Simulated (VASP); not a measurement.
Level of theory: PBE GGA, VASP's PBE PAW potentials (set 64) (plane waves; VASP 6.6.1).

A VASP calculation is set up with these files.

INCAR:
```
! general
SYSTEM  = Te
PREC    = Accurate
ENCUT   = 300   ! plane-wave cut-off (eV)
LREAL   = .FALSE.   ! projection in real space or not
LASPH   = .TRUE.   ! aspherical one-centre terms

! electronic loop
EDIFF   = 1E-6   ! SCF stop (eV)
NELM    = 100   ! most electronic steps
ALGO    = Normal   ! blocked Davidson
LMAXMIX = 4   ! l cut-off of mixed one-centre charges

! smearing
ISMEAR  = -1   ! Fermi-Dirac
SIGMA   = 0.1   ! width (eV)

! functional
GGA     = PE   ! PBE

! ions
ISIF    = 2

! output
LWAVE   = .FALSE.
LCHARG  = .FALSE.
```

File KPOINTS:
```
Automatic mesh
0
Gamma
4 4 3
0 0 0
```

File POSCAR:
```
Te
1
    4.6013500000     0.0000000000     0.0000000000
   -2.3006750000     3.9848860000     0.0000000000
    0.0000000000     0.0000000000     5.9000600000
Te
3
Direct
  0.2591710000  -0.0010680000   0.3450380000
  0.0009760000   0.2611570000   0.6606320000
  0.7398530000   0.7399120000  -0.0056700000
```

POTCAR, in this order: Te (PBE.64 set). Program: vasp_std.

What VASP printed:

### OSZICAR
```
       N       E                     dE             d eps       ncg     rms          rms(c)
DAV:   1     0.579435284419E+02    0.57944E+02   -0.47941E+03   676   0.705E+02
DAV:   2    -0.568753307874E+01   -0.63631E+02   -0.61237E+02   925   0.129E+02
DAV:   3    -0.933185947417E+01   -0.36443E+01   -0.36310E+01   766   0.366E+01
DAV:   4    -0.940371082002E+01   -0.71851E-01   -0.71844E-01   988   0.622E+00
DAV:   5    -0.940398848718E+01   -0.27767E-03   -0.27767E-03   796   0.358E-01    0.114E+01
DAV:   6    -0.937947966358E+01    0.24509E-01   -0.28725E-02   711   0.117E+00    0.721E+00
DAV:   7    -0.937556968610E+01    0.39100E-02   -0.53656E-02   696   0.158E+00    0.284E-01
DAV:   8    -0.937501010887E+01    0.55958E-03   -0.64379E-03   696   0.516E-01    0.303E-01
DAV:   9    -0.937486253436E+01    0.14757E-03   -0.56097E-04   811   0.154E-01    0.109E-01
DAV:  10    -0.937491489851E+01   -0.52364E-04   -0.11878E-04   691   0.728E-02    0.137E-02
DAV:  11    -0.937491759251E+01   -0.26940E-05   -0.60528E-06   776   0.169E-02    0.721E-03
DAV:  12    -0.937491841306E+01   -0.82055E-06   -0.12270E-06   478   0.782E-03
   1 F= -.93749184E+01 E0= -.93714947E+01  d E =-.684738E-02
```

**OUTCAR**
```
------------------------ aborting loop because EDIFF is reached ----------------------------------------
  FORCE on cell =-STRESS in cart. coord.  units (eV):
  Direction    XX          YY          ZZ          XY          YZ          ZX
  --------------------------------------------------------------------------------------
  Total        0.2669984      0.1727438      0.2506288     -0.3161817      0.0672955     -0.7389034
  in kB        3.9542271      2.5583228      3.7117951     -4.6826281      0.9966416    -10.9431072
  external PRESSURE =       3.4081150 kB  Pullay stress =       0.0000000 kB
  volume of cell :      108.18
      direct lattice vectors                 reciprocal lattice vectors
     4.601350000  0.000000000  0.000000000     0.217327523  0.125474104  0.000000000
    -2.300675000  3.984886000  0.000000000     0.000000000  0.250948208  0.000000000
     0.000000000  0.000000000  5.900060000     0.000000000  0.000000000  0.169489802
 POSITION                                       TOTAL-FORCE (eV/Angst)
 -----------------------------------------------------------------------------------
     -1.10568      3.98063      2.03574         0.172687     -0.089707     -0.548884
     -0.59635      1.04068      3.89777        -0.177276      0.141728      0.321314
      1.70203      2.94846      5.86661         0.004589     -0.052021      0.227570
 -----------------------------------------------------------------------------------
    total drift:                               -0.000053      0.000088      0.000051
  FREE ENERGIE OF THE ION-ELECTRON SYSTEM (eV)
  ---------------------------------------------------
  free  energy   TOTEN  =        -9.3749184131 eV

  energy  without entropy=       -9.3680710370  energy(sigma->0) =       -9.37149473
```
(Selected blocks of OUTCAR.)

The structure comes from a computed database's Te entry; how it stands against other phases isn't given here. The cell was not relaxed at this level, atoms are displaced from their ideal sites.
